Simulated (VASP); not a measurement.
# LaAlH6 (P4/mmm) in VASP: a series of runs

The runs below take LaAlH6 through single point, relaxation of cell and atoms, with PBEsol, r2SCAN+rVV10.

Everything below comes from runs of VASP 6.6.1. Logs are shortened: lines on timing, memory, paths and dates and some standing lists are left out, and cuts for length are marked.

**1. The cell of the first run**

The structure is tetragonal, space group P4/mmm (No. 123). The conventional cell has a = 3.444 Å, b = 3.444 Å, c = 5.206 Å, α = 90.00°, β = 90.00°, γ = 90.00°. La (site symmetry 4/mmm) has 14 H at 2.33 to 2.60 Å within 3.1 Å. Within 2.7 Å of H (site symmetry 4/mmm) lie 8 H at 2.01 Å and 4 Al at 2.44 Å and 2 La at 2.60 Å. H (site symmetry 4/mmm) has 8 H at 2.33 Å and 4 La at 2.44 Å and 2 Al at 2.60 Å within 3.1 Å. H (site symmetry 2mm) has 9 H at 2.01 to 2.44 Å and 2 Al at 2.01 Å and 2 La at 2.33 Å within 2.7 Å. Within 2.7 Å of Al (site symmetry 4/mmm) lie 14 H at 2.01 to 2.60 Å.

**2. Single point, PBEsol**

Input file INCAR:

```
SYSTEM = LaAlH6
PREC = Accurate ; ENCUT = 500
EDIFF = 1E-6 ; ISMEAR = -1
SIGMA = 0.03 ; LREAL = .False.
LASPH = .True. ; NELM = 200
ALGO = Normal ; ISIF = 2
LWAVE = .False. ; LCHARG = .True.
GGA = PS ; LELF = .True.
LVHAR = .True. ; NBANDS = 20
GGA_COMPAT = .False. ; LMAXMIX = 6
```

Input file KPOINTS:

```
regular mesh
0
Gamma
  6 6 4
  0 0 0
```

Input file POSCAR:

```
LaAlH6
1.0
    3.4443674102      0.0000000000      0.0000000000
    0.0000000000      3.4443674102      0.0000000000
    0.0000000000      0.0000000000      5.2057746865
La H Al
1 6 1
Direct
    0.5000000000      0.5000000000      0.5000000000
    0.5000000000      0.5000000000      0.0000000000
    0.0000000000      0.0000000000      0.5000000000
    0.0000000000      0.5000000000      0.1989239381
    0.5000000000      0.0000000000      0.8010760619
    0.5000000000      0.0000000000      0.1989239381
    0.0000000000      0.5000000000      0.8010760619
    0.0000000000      0.0000000000      0.0000000000
```

Potentials or basis: VASP PAW PBE potentials, release 64 (La, H, Al).

Launch:

```console
$ cat potpaw_PBE.64/La/POTCAR potpaw_PBE.64/H/POTCAR potpaw_PBE.64/Al/POTCAR > POTCAR
$ mpirun -np 1 vasp_std > vasp.out
```

OUTCAR:

```text
SYSTEM = LaAlH6
   PREC = Accurate
   ENCUT = 500
   EDIFF = 1E-6
   ISMEAR = -1
   LREAL = .False.
   LASPH = .True.
   NELM = 200
   ISIF = 2
   GGA = PS

 ion  position               nearest neighbor table
   1  0.500  0.500  0.500-
   2  0.500  0.500  0.000-
   3  0.000  0.000  0.500-
   4  0.000  0.500  0.199-   8 2.01   8 2.01
   5  0.500  0.000  0.801-   8 2.01   8 2.01
   6  0.500  0.000  0.199-   8 2.01   8 2.01
   7  0.000  0.500  0.801-   8 2.01   8 2.01
   8  0.000  0.000  0.000-   4 2.01   5 2.01   6 2.01   7 2.01   4 2.01   7 2.01   5 2.01   6 2.01

  LATTYP: Found a simple tetragonal cell.
 ALAT       =     3.4443674102
 C/A-ratio  =     1.5113877431

  Lattice vectors:

 A1 = (   3.4443674102,   0.0000000000,   0.0000000000)
 A2 = (   0.0000000000,   3.4443674102,   0.0000000000)
 A3 = (   0.0000000000,   0.0000000000,   5.2057746865)

Analysis of symmetry for initial positions (statically):
=====================================================================
 Subroutine PRICEL returns:
 Original cell was already a primitive cell.

 Routine SETGRP: Setting up the symmetry group for a
 simple tetragonal supercell.

 Subroutine GETGRP returns: Found 16 space group operations
 (whereof 16 operations were pure point group operations)
 out of a pool of 16 trial point group operations.

The static configuration has the point symmetry D_4h.

Analysis of symmetry for dynamics (positions and initial velocities):
=====================================================================
 Subroutine PRICEL returns:
 Original cell was already a primitive cell.

 Routine SETGRP: Setting up the symmetry group for a
 simple tetragonal supercell.

 Subroutine GETGRP returns: Found 16 space group operations
 (whereof 16 operations were pure point group operations)
 out of a pool of 16 trial point group operations.

The dynamic configuration has the point symmetry D_4h.

 Subroutine INISYM returns: Found 16 space group operations
 (whereof 16 operations are pure point group operations),
 and found     1 'primitive' translations

----------------------------------------------------------------------------------------

                                     Primitive cell

  volume of cell :      61.7596

  direct lattice vectors                    reciprocal lattice vectors
     3.444367410  0.000000000  0.000000000     0.290329074  0.000000000  0.000000000
     0.000000000  3.444367410  0.000000000     0.000000000  0.290329074  0.000000000
     0.000000000  0.000000000  5.205774686     0.000000000  0.000000000  0.192094368

  length of vectors
     3.444367410  3.444367410  5.205774686     0.290329074  0.290329074  0.192094368

  position of ions in fractional coordinates (direct lattice)
     0.500000000  0.500000000  0.500000000
     0.500000000  0.500000000  0.000000000
     0.000000000  0.000000000  0.500000000
     0.000000000  0.500000000  0.198923938
     0.500000000  0.000000000  0.801076062
     0.500000000  0.000000000  0.198923938
     0.000000000  0.500000000  0.801076062
     0.000000000  0.000000000  0.000000000

  ion indices of the primitive-cell ions
   primitive index   ion index
                 1           1
                 2           2
                 3           3
                 4           4
                 5           5
                 6           6
                 7           7
                 8           8

----------------------------------------------------------------------------------------

 KPOINTS: regular mesh

Automatic generation of k-mesh.
 Grid dimensions read from file:
 generate k-points for:    6    6    4

 Generating k-lattice:

  Cartesian coordinates                     Fractional coordinates (reciprocal lattice)
     0.048388179  0.000000000  0.000000000     0.166666667  0.000000000  0.000000000
     0.000000000  0.048388179  0.000000000     0.000000000  0.166666667  0.000000000
     0.000000000  0.000000000  0.048023592     0.000000000  0.000000000  0.250000000

  Length of vectors
     0.048388179  0.048388179  0.048023592

  Shift w.r.t. Gamma in fractional coordinates (k-lattice)
     0.000000000  0.000000000  0.000000000

 Subroutine IBZKPT returns following result:
 ===========================================

 Found     30 irreducible k-points:

 Following reciprocal coordinates:
            Coordinates               Weight
  0.000000  0.000000  0.000000      1.000000
  0.166667  0.000000  0.000000      4.000000
  0.333333  0.000000  0.000000      4.000000
  0.500000  0.000000  0.000000      2.000000
  0.166667  0.166667  0.000000      4.000000
  0.333333  0.166667  0.000000      8.000000
[... 16 lines left out ...]
  0.333333  0.000000  0.500000      4.000000
  0.500000  0.000000  0.500000      2.000000
 [... further k-points ...]
   k-points           NKPTS =     30   k-points in BZ     NKDIM =     30   number of bands    NBANDS=     20
   number of dos      NEDOS =    301   number of ions     NIONS =      8
   total plane-waves  NPLWV =  31360
   dimension x,y,z NGX =    28 NGY =   28 NGZ =   40
   dimension x,y,z NGXF=    56 NGYF=   56 NGZF=   80
   ions per type =               1   6   1
   NGX,Y,Z   is equivalent  to a cutoff of  13.51, 13.51, 12.77 a.u.
   NGXF,Y,Z  is equivalent  to a cutoff of  27.03, 27.03, 25.55 a.u.
 SYSTEM =  LaAlH6
   PREC   = accura    normal or accurate (medium, high low for compatibility)
   ISTART =      0    job   : 0-new  1-cont  2-samecut
   ICHARG =      2    charge: 1-file 2-atom 10-const
   ISPIN  =      1    spin polarized calculation?
   LNONCOLLINEAR =      F non collinear calculations
   LSORBIT =      F    spin-orbit coupling
   LASPH  =      T    aspherical Exc in radial PAW
   ENCUT  =  500.0 eV  36.75 Ry    6.06 a.u.   6.28  6.28  9.49*2*pi/ulx,y,z
   NELM   =    200;   NELMIN=  2; NELMDL= -5     # of ELM steps
   EDIFF  = 0.1E-05   stopping-criterion for ELM
   LREAL  =      F    real-space projection
   EDIFFG = 0.1E-04   stopping-criterion for IOM
   NSW    =      0    number of steps for IOM
   IBRION =     -1    ionic relax: 0-MD 1-quasi-New 2-CG
   NFREE  =      0    steps in history (QN), initial steepest desc. (CG)
   ISIF   =      2    stress and relaxation
   ISYM   =      2    0-nonsym 1-usesym 2-fastsym
   POTIM  = 0.5000    time-step for ionic-motion
   TEBEG  =    0.0;   TEEND  =   0.0 temperature during run
   PSTRESS=    0.0 pullay stress
   NELECT =      20.0000    total number of electrons
   NUPDOWN=      -1.0000    fix difference up-down
   EMIN   =  10.00;   EMAX   =-10.00  energy-range for DOS
   EFERMI =   0.00;   METHOD = LEGACY
   ISMEAR =    -1;   SIGMA  =   0.03  broadening in eV -4-tet -1-fermi 0-gaus
   EFERMI_NEDOS =   21; number of points for ismear=-14 and -15
   IALGO  =     38    algorithm
   IMIX   =      4    mixing-type and parameters
     AMIX     =   0.40;   BMIX     =  1.00
     AMIX_MAG =   1.60;   BMIX_MAG =  1.00
  volume/ion in A,a.u.               =       7.72        52.10
  Fermi-wavevector in a.u.,A,eV,Ry     =   1.124217  2.124462 17.195905  1.263863
  Thomas-Fermi vector in A             =   2.260887
   LORBIT       =      0    0 simple, 1 ext, 2 COOP (PROOUT), +10 PAW based schemes
   GGA     = PS    functional components
   LHFCALC =     F    Hartree Fock is set to
   AEXX    =    0.0000 exact exchange contribution
   IVDW    =     0    specifies the selected vdW correction
   LEPSILON=     F    determine dielectric tensor
   LRPA    =     F    only Hartree local field effects (RPA)
 non-spin polarized calculation
  energy-cutoff  :      500.00
  volume of cell :       61.76
 maximum number of plane-waves:      1584
 NGX is ok and might be reduce to    28
   NGX = 13   NGY = 13   NGZ = 19

 number of electron      20.0000002 magnetization

 Free energy of the ion-electron system (eV)
  ---------------------------------------------------
  ext. energy  EPLUGINS =         0.00000000
  ---------------------------------------------------
  free energy    TOTEN  =       -30.00485295 eV

  energy without entropy =      -29.99899510  energy(sigma->0) =      -30.00192402

 E-fermi :   7.1392     XC(G=0): -10.7719

 val. band max:        7.1188761749   @ k =   0.3333   0.3333   0.2500
 cond. band min:       7.1754592442   @ k =   0.3333   0.0000   0.2500
 fundamental gap:      0.0565830693
 Fermi energy:         7.1392362504

 k-point     1 :       0.0000    0.0000    0.0000
  band No.  band energies     occupation
      1     -24.5780      2.00000
      2      -8.8056      2.00000
      3      -7.6729      2.00000
      4      -7.6729      2.00000
      5      -3.4910      2.00000
      6       2.2757      2.00000
[... 12 lines left out ...]
     19      10.8123      0.00000
     20      11.7244      0.00000

 k-point     2 :       0.1667    0.0000    0.0000
  band No.  band energies     occupation
      1     -24.5294      2.00000
      2      -8.7118      2.00000
      3      -8.2606      2.00000
      4      -7.6282      2.00000
      5      -3.0514      2.00000
      6       2.7949      2.00000
[... 12 lines left out ...]
     19      11.1693      0.00000
     20      11.6033      0.00000

 k-point     3 :       0.3333    0.0000    0.0000
  band No.  band energies     occupation
      1     -24.4296      2.00000
      2      -9.2174      2.00000
      3      -8.5125      2.00000
      4      -7.5368      2.00000
      5      -1.9716      2.00000
      6       1.6601      2.00000
[... 12 lines left out ...]
     19      11.1897      0.00000
     20      11.6703      0.00000

 k-point     4 :       0.5000    0.0000    0.0000
  band No.  band energies     occupation
      1     -24.3782      2.00000
      2      -9.6291      2.00000
      3      -8.4061      2.00000
      4      -7.4900      2.00000
      5      -0.7192      2.00000
      6       0.0761      2.00000
[... 12 lines left out ...]
     19      11.0270      0.00000
     20      11.9514      0.00000

 k-point     5 :       0.1667    0.1667    0.0000
  band No.  band energies     occupation
      1     -24.4817      2.00000
      2      -8.6204      2.00000
      3      -8.2708      2.00000
      4      -8.1113      2.00000
      5      -2.6375      2.00000
      6       2.8124      2.00000
[... 12 lines left out ...]
     19      11.2850      0.00000
     20      11.6783      0.00000

 k-point     6 :       0.3333    0.1667    0.0000
  band No.  band energies     occupation
      1     -24.3835      2.00000
      2      -9.1272      2.00000
      3      -8.4263      2.00000
      4      -8.0459      2.00000
      5      -1.5899      2.00000
      6       1.8904      2.00000
[... 12 lines left out ...]
     19      11.5264      0.00000
     20      12.2802      0.00000

 k-point     7 :       0.5000    0.1667    0.0000
  band No.  band energies     occupation
      1     -24.3330      2.00000
      2      -9.5271      2.00000
      3      -8.3229      2.00000
      4      -7.9782      2.00000
      5      -0.2993      2.00000
      6       0.2956      2.00000
[... 12 lines left out ...]
     19      11.5434      0.00000
     20      12.3568      0.00000
[... 277 lines left out ...]
 k-point    20 :       0.5000    0.5000    0.2500
  band No.  band energies     occupation
      1     -24.1916      2.00000
      2      -9.1794      2.00000
      3      -9.1794      2.00000
      4      -8.1000      2.00000
      5       1.0273      2.00000
      6       1.0273      2.00000
[... 12 lines left out ...]
     19      11.6474      0.00000
     20      12.1885      0.00000

 k-point    21 :       0.0000    0.0000    0.5000
  band No.  band energies     occupation
      1     -24.5750      2.00000
      2      -9.0851      2.00000
      3      -7.6691      2.00000
      4      -7.6691      2.00000
      5      -1.9118      2.00000
      6      -0.0512      2.00000
[... 12 lines left out ...]
     19      11.2189      0.00000
     20      12.6810      0.00000

 k-point    22 :       0.1667    0.0000    0.5000
  band No.  band energies     occupation
      1     -24.5266      2.00000
      2      -8.9646      2.00000
      3      -8.2371      2.00000
      4      -7.6246      2.00000
      5      -1.7597      2.00000
      6       0.5507      2.00000
[... 12 lines left out ...]
     19      11.8267      0.00000
     20      12.4496      0.00000

 k-point    23 :       0.3333    0.0000    0.5000
  band No.  band energies     occupation
      1     -24.4272      2.00000
      2      -9.1807      2.00000
      3      -8.7031      2.00000
      4      -7.5337      2.00000
      5      -1.3578      2.00000
      6       1.4341      2.00000
[... 12 lines left out ...]
     19      11.2101      0.00000
     20      11.3130      0.00000

 k-point    24 :       0.5000    0.0000    0.5000
  band No.  band energies     occupation
      1     -24.3760      2.00000
      2      -9.5901      2.00000
      3      -8.5600      2.00000
      4      -7.4872      2.00000
      5      -1.0118      2.00000
      6       0.5230      2.00000
[... 12 lines left out ...]
     19      11.0325      0.00000
     20      11.3520      0.00000

 [... further k-points ...]
[... 5 lines left out ...]
  --------------------------------------------------------------------------------------
  -------------------------------------------------------------------------------------
  Total       -0.0671437     -0.0671437     -0.0986737      0.0000000      0.0000000      0.0000000
  in kB       -1.7418525     -1.7418525     -2.5598087      0.0000000      0.0000000      0.0000000
  external PRESSURE =      -2.0145045 kB  Pullay stress =       0.0000000 kB

 VOLUME and BASIS-vectors are now :
 -----------------------------------------------------------------------------
  energy-cutoff  :      500.00
  volume of cell :       61.76
      direct lattice vectors                 reciprocal lattice vectors
     3.444367410  0.000000000  0.000000000     0.290329074  0.000000000  0.000000000
     0.000000000  3.444367410  0.000000000     0.000000000  0.290329074  0.000000000
     0.000000000  0.000000000  5.205774686     0.000000000  0.000000000  0.192094368

 POSITION                                       TOTAL-FORCE (eV/Angst)
 -----------------------------------------------------------------------------------
      1.72218      1.72218      2.60289        -0.000000      0.000000      0.000000
      1.72218      1.72218      0.00000        -0.000000      0.000000      0.000000
      0.00000      0.00000      2.60289        -0.000000      0.000000      0.000000
      0.00000      1.72218      1.03555         0.000000     -0.000000      0.002066
      1.72218      0.00000      4.17022        -0.000000     -0.000000     -0.002066
      1.72218      0.00000      1.03555        -0.000000      0.000000      0.002066
      0.00000      1.72218      4.17022        -0.000000     -0.000000     -0.002066
      0.00000      0.00000      0.00000        -0.000000      0.000000      0.000000
 -----------------------------------------------------------------------------------
    total drift:                                0.000000      0.000000      0.000000

  FREE ENERGIE OF THE ION-ELECTRON SYSTEM (eV)
  ---------------------------------------------------
  free  energy   TOTEN  =       -30.0048529481 eV

  energy  without entropy=      -29.9989950951  energy(sigma->0) =      -30.00192402
```

It took 89 s on 1 thread of Intel Xeon 8259CL, shared host; peak memory 0.21 GiB.

Results:

```
Free energy            : -30.0049 eV
Pressure               : -0.2 GPa
Band gap on the k mesh : zero (bands 10 and 11 overlap by 4.25 eV)
```

Forces in eV/Å, atoms in the order of the input:
```
La   0.000  0.000  0.000
H    0.000  0.000  0.000
H    0.000  0.000  0.000
H    0.000  0.000  0.002
H    0.000  0.000 -0.002
H    0.000  0.000  0.002
H    0.000  0.000 -0.002
Al   0.000  0.000  0.000
```

Stress tensor (GPa, compression positive):
```
-0.17  0.00  0.00
 0.00 -0.17  0.00
 0.00  0.00 -0.26
```

Levels at points of the mesh, in eV from the Fermi level:
```
           k point  band 8  band 9  band 10  band 11  band 12  band 13
(0.00, 0.00, 0.00)   -3.85   -0.54     2.14     2.50     2.66     2.66
(0.50, 0.00, 0.00)   -2.10   -1.88    -1.42     2.26     2.97     3.37
(0.50, 0.50, 0.00)   -4.04   -4.04    -4.03    -0.78     0.55     3.26
(0.00, 0.00, 0.50)   -2.70   -2.57     0.06     1.78     1.78     3.22
(0.50, 0.00, 0.50)   -3.71   -1.01     0.30     1.27     2.35     2.67
(0.50, 0.50, 0.50)   -2.94   -2.89    -1.65    -1.65     3.13     3.27
```

Caveat: the PAW data sets were made with another functional, which shifts forces and pressure a little; spin-orbit coupling is left out, which moves the levels of the heavy elements.

**3. Single point, r2SCAN+rVV10**

This run uses another cell than the first one, of 7.82 Å³/atom.

Input file POSCAR:

```
LaAlH6
1.0
    3.4530725662      0.0000000000      0.0000000000
    0.0000000000      3.4530725662      0.0000000000
    0.0000000000      0.0000000000      5.2493315424
La H Al
1 6 1
Direct
    0.5000000000      0.5000000000      0.5000000000
    0.5000000000      0.5000000000      0.0000000000
    0.0000000000      0.0000000000      0.5000000000
    0.0000000000      0.5000000000      0.1983135602
    0.5000000000      0.0000000000      0.8016864398
    0.5000000000      0.0000000000      0.1983135602
    0.0000000000      0.5000000000      0.8016864398
    0.0000000000      0.0000000000      0.0000000000
```

Input file INCAR.step1:

```
ALGO = Normal
EDIFF = 1E-5
ENCUT = 550
GGA = PE
GGA_COMPAT = False
ISMEAR = -1
LASPH = True
LCHARG = False
LMAXMIX = 6
LREAL = False
LWAVE = True
NBANDS = 20
NELM = 200
PREC = Accurate
SIGMA = 0.03
```

Input file INCAR.step2:

```
ALGO = Normal
BPARAM = 11.95
CPARAM = 0.0093
EDIFF = 1E-6
ENCUT = 550
GGA_COMPAT = False
ISIF = 2
ISMEAR = -1
ISTART = 1
IVDW_NL = 2
LASPH = True
LCHARG = False
LMAXMIX = 6
LMIXTAU = True
LREAL = False
LUSE_VDW = True
LWAVE = False
METAGGA = R2SCAN
NBANDS = 20
NELM = 200
PREC = Accurate
SIGMA = 0.03
```

Input file KPOINTS:

```
k-points
0
Gamma
  6 6 4
```

Potentials or basis: VASP PAW PBE potentials, release 64 (La, H, Al).

Launch:

```console
$ cat potpaw_PBE.64/La/POTCAR potpaw_PBE.64/H/POTCAR potpaw_PBE.64/Al/POTCAR > POTCAR
$ cp INCAR.step1 INCAR
$ mpirun -np 1 vasp_std > vasp.out
$ cp INCAR.step2 INCAR
$ mpirun -np 1 vasp_std > vasp.out
```

It took 6.8 min on 1 thread of Intel Xeon 8259CL, shared host; peak memory 0.33 GiB.

Results (log left out):

| Quantity | Value |
| --- | --- |
| Free energy | -57.2598 eV |
| Pressure | -0.2 GPa |
| Band gap on the k mesh | zero (bands 10 and 11 overlap by 4.16 eV) |

Forces in eV/Å, atoms in the order of the input:
```
La   0.000  0.000  0.000
H    0.000  0.000  0.000
H    0.000  0.000  0.000
H    0.000  0.000 -0.002
H    0.000  0.000  0.002
H    0.000  0.000 -0.002
H    0.000  0.000  0.002
Al   0.000  0.000  0.000
```

Levels at points of the mesh, in eV from the Fermi level:
| k point | band 6 | band 7 | band 8 | band 9 | band 10 | band 11 | band 12 | band 13 | band 14 | band 15 |
| --- | --- | --- | --- | --- | --- | --- | --- | --- | --- | --- |
| (0.00, 0.00, 0.00) | -5.09 | -4.62 | -4.13 | -0.83 | 2.10 | 2.61 | 2.92 | 2.92 | 3.43 | 3.43 |
| (0.50, 0.00, 0.00) | -7.46 | -5.55 | -2.43 | -2.30 | -1.38 | 2.53 | 3.18 | 3.63 | 3.64 | 3.70 |
| (0.50, 0.50, 0.00) | -5.71 | -5.71 | -4.36 | -4.36 | -4.15 | -0.70 | 0.67 | 3.49 | 3.49 | 3.88 |
| (0.00, 0.00, 0.50) | -7.59 | -3.09 | -2.85 | -2.84 | 0.03 | 2.06 | 2.06 | 3.41 | 3.41 | 3.79 |
| (0.50, 0.00, 0.50) | -7.09 | -4.23 | -4.15 | -1.34 | 0.21 | 1.50 | 2.57 | 2.93 | 3.33 | 3.41 |
| (0.50, 0.50, 0.50) | -6.94 | -6.02 | -3.15 | -2.81 | -2.06 | -2.06 | 3.50 | 3.50 | 3.51 | 3.78 |

Caveat: the PAW data sets were made with another functional, which shifts forces and pressure a little; spin-orbit coupling is left out, which moves the levels of the heavy elements.

(Continued in part 2 of 2.)
